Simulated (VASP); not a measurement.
Calculation: r2SCAN meta-GGA, VASP's PBE PAW potentials (set 64) (plane waves; VASP).

A VASP calculation is set up with these files.

### INCAR
```
# general
SYSTEM =InSb
PREC   =Accurate
ENCUT  =480
LREAL  =.False.
LASPH  =.True.

# electronic loop
EDIFF  =1E-7
NELM   =100
ALGO   =Normal
LMAXMIX=4
LMIXTAU=.True.

# smearing
ISMEAR =1
SIGMA  =0.1

# functional
METAGGA=R2SCAN

# ions
ISIF   =2

# output
LWAVE  =.False.
LCHARG =.False.
```

### POSCAR
```
InSb
1
    0.0000000000     3.2778292137     3.2778292137
    3.2778292137     0.0000000000     3.2778292137
    3.2778292137     3.2778292137     0.0000000000
In Sb
1 1
Direct
  0.0000000000   0.0000000000   0.0000000000
  0.2500000000   0.2500000000   0.2500000000
```

File KPOINTS:
```
Automatic mesh
0
Gamma
 10 10 10
0 0 0
```

POTCAR, in this order: In_d Sb (PBE.64 set). Program: vasp_std.

Unless said otherwise, spin-orbit coupling is left out, though it shifts the bands of the heavy elements here.

Q: Predict the energy per atom (σ→0), band gap (on the k-mesh).

A: 
```
Item                               Result
------------------------  ---------------
energy per atom (σ→0)     -24.384 eV/atom
band gap (on the k-mesh)          0.02 eV
```

File OSZICAR:
```
...
DAV:  18    -0.487673049184E+02   -0.15185E-03   -0.41925E-04  1347   0.234E-01    0.165E-01
DAV:  19    -0.487672991928E+02    0.57256E-05   -0.63265E-05  1237   0.114E-01    0.202E-02
DAV:  20    -0.487673227337E+02   -0.23541E-04   -0.24091E-05  1222   0.690E-02    0.265E-02
DAV:  21    -0.487673194969E+02    0.32368E-05   -0.22687E-05  1230   0.712E-02    0.164E-02
DAV:  22    -0.487673287484E+02   -0.92515E-05   -0.70339E-06  1222   0.298E-02    0.163E-02
DAV:  23    -0.487673282035E+02    0.54486E-06   -0.85980E-07  1407   0.795E-03    0.119E-02
DAV:  24    -0.487673281075E+02    0.96025E-07   -0.15896E-07   889   0.517E-03
   1 F= -.48767328E+02 E0= -.48767373E+02  d E =0.135495E-03
```

The compound is InSb in the zinc blende structure. It was relaxed first.
